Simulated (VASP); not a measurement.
A 62-atom supercell of SiC (zinc blende) holds Si vacancy with a neighbouring C vacancy in charge state +2. It is relaxed twice: without spin polarisation (closed shell, 0 μB) and spin-polarised with the total moment held at 2 μB. An open-shell state of 0 μB was not tried. Method: PBE GGA, VASP's PBE PAW potentials (set 64) (plane waves; VASP). Run with PREC = Normal, LREAL = Auto, ISYM = 0, NELECT = 246.0, EDIFF = 1E-5, 400 eV cut-off, 1×1×1 Γ-centred mesh, Gaussian smearing of 0.050 eV, potentials Si C.

The cell is charged, with a uniform compensating background. The supercell is sampled at Γ alone, which is coarse: total energies, pressure and levels can be off, energies of defects by several tenths of an eV.

Problem. Which spin state lies lower, and by how much?

Solution. The closed-shell state with 0 μB lies lower, by 0.44 eV.

The cell is a supercell with a defect, built from SiC (zinc blende).
